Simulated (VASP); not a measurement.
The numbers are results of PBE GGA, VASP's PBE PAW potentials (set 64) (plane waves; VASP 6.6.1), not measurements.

The input files of a VASP run:

File POSCAR:
```
MnAs
1
    3.6466952607     0.0000000000     0.0000000000
   -1.8233476303     3.1581308458     0.0000000000
    0.0000000000     0.0000000000     5.4910274888
Mn As
2 2
Direct
  0.0000000000   0.0000000000   0.0000000000
  0.0000000000   0.0000000000   0.5000000000
  0.6666670000   0.3333330000   0.7500000000
  0.3333330000   0.6666670000   0.2500000000
```

KPOINTS:
```
Automatic mesh
0
Gamma
10 10 6
0 0 0
```

**INCAR**
```
# general
SYSTEM   =  MnAs
PREC     =  Accurate
ENCUT    =  400
LREAL    =  .FALSE.
LASPH    =  .TRUE.

# electronic loop
EDIFF    =  1E-6
NELM     =  100
ALGO     =  Normal
LMAXMIX  =  4

# smearing
ISMEAR   =  0
SIGMA    =  0.05

# functional
GGA      =  PE

# spin
ISPIN    =  2

# ions
ISIF     =  2

# output
LWAVE    =  .FALSE.
LCHARG   =  .FALSE.
LORBIT   =  11
```

POTCAR, in this order: Mn_pv As (PBE.64 set). Program: vasp_std. The INCAR's line for the spin-polarised start is left out here.

What VASP printed:

File OSZICAR:
```
       N       E                     dE             d eps       ncg     rms          rms(c)
DAV:   1     0.296712920387E+03    0.29671E+03   -0.17382E+04  6232   0.130E+03
DAV:   2    -0.132525499858E+02   -0.30997E+03   -0.29870E+03  5705   0.386E+02
DAV:   3    -0.305694303084E+02   -0.17317E+02   -0.16829E+02  6735   0.975E+01
DAV:   4    -0.309375186072E+02   -0.36809E+00   -0.36678E+00  6076   0.135E+01
DAV:   5    -0.309423776571E+02   -0.48590E-02   -0.48574E-02  6471   0.180E+00    0.179E+01
DAV:   6    -0.320845563865E+02   -0.11422E+01   -0.42269E+01  5861   0.659E+01    0.213E+01
DAV:   7    -0.281798559958E+02    0.39047E+01   -0.17062E+01  5714   0.458E+01    0.529E+00
DAV:   8    -0.282785476437E+02   -0.98692E-01   -0.10972E+00  5782   0.557E+00    0.297E+00
DAV:   9    -0.282680393651E+02    0.10508E-01   -0.17562E-01  5926   0.354E+00    0.110E+00
DAV:  10    -0.282702857023E+02   -0.22463E-02   -0.19116E-02  5962   0.968E-01    0.594E-01
DAV:  11    -0.282707519728E+02   -0.46627E-03   -0.43868E-03  6125   0.577E-01    0.186E-01
DAV:  12    -0.282708603652E+02   -0.10839E-03   -0.53636E-04  6906   0.194E-01    0.567E-02
DAV:  13    -0.282708584763E+02    0.18890E-05   -0.68583E-05  6212   0.556E-02    0.221E-02
DAV:  14    -0.282708592147E+02   -0.73845E-06   -0.14119E-05  6010   0.283E-02    0.771E-03
DAV:  15    -0.282708579399E+02    0.12748E-05   -0.11602E-06  3751   0.776E-03    0.342E-03
DAV:  16    -0.282708569146E+02    0.10254E-05   -0.21231E-07  2854   0.329E-03    0.130E-03
DAV:  17    -0.282708567205E+02    0.19401E-06   -0.42809E-08  2847   0.145E-03
   1 F= -.28270857E+02 E0= -.28269063E+02  d E =-.358813E-02  mag=     5.5792
```

**OUTCAR**
```
------------------------ aborting loop because EDIFF is reached ----------------------------------------
  FORCE on cell =-STRESS in cart. coord.  units (eV):
  Direction    XX          YY          ZZ          XY          YZ          ZX
  --------------------------------------------------------------------------------------
  Total       -0.1035187     -0.1035187     -0.0726363     -0.0000000      0.0000000     -0.0000000
  in kB       -2.6226859     -2.6226861     -1.8402680     -0.0000000      0.0000000     -0.0000000
  external PRESSURE =      -2.3618800 kB  Pullay stress =       0.0000000 kB
  volume of cell :       63.24
      direct lattice vectors                 reciprocal lattice vectors
     3.646695261  0.000000000  0.000000000     0.274220885  0.158321496  0.000000000
    -1.823347630  3.158130846  0.000000000     0.000000000  0.316642992  0.000000000
     0.000000000  0.000000000  5.491027489     0.000000000  0.000000000  0.182115278
 POSITION                                       TOTAL-FORCE (eV/Angst)
 -----------------------------------------------------------------------------------
      0.00000      0.00000      0.00000         0.000000     -0.000000      0.000000
      0.00000      0.00000      2.74551         0.000000     -0.000000      0.000000
      1.82335      1.05271      4.11827        -0.000000      0.000000      0.000000
     -0.00000      2.10542      1.37276         0.000000     -0.000000     -0.000000
 -----------------------------------------------------------------------------------
    total drift:                                0.000000     -0.000000      0.000000
  FREE ENERGIE OF THE ION-ELECTRON SYSTEM (eV)
  ---------------------------------------------------
  free  energy   TOTEN  =       -28.2708567205 eV

  energy  without entropy=      -28.2672685881  energy(sigma->0) =      -28.26906265

 total charge

# of ion       s       p       d       tot
------------------------------------------
    1        0.293   6.271   5.122  11.687
    2        0.293   6.271   5.122  11.687
    3        1.215   1.539   0.063   2.817
    4        1.215   1.539   0.063   2.817
--------------------------------------------------
tot          3.016  15.621  10.370  29.007

 magnetization (x)

# of ion       s       p       d       tot
------------------------------------------
    1        0.030   0.024   2.807   2.862
    2        0.030   0.024   2.807   2.862
    3       -0.001  -0.124   0.007  -0.118
    4       -0.001  -0.124   0.007  -0.118
--------------------------------------------------
tot          0.060  -0.199   5.628   5.488
```
(Selected blocks of OUTCAR.)

The run has a spin-polarised start. Other spin orders were not tried in this run.

The structure comes from a computed database's MnAs entry (P6_3/mmc); how it stands against other phases isn't given here. It was relaxed first, which changed the volume by -9 %.
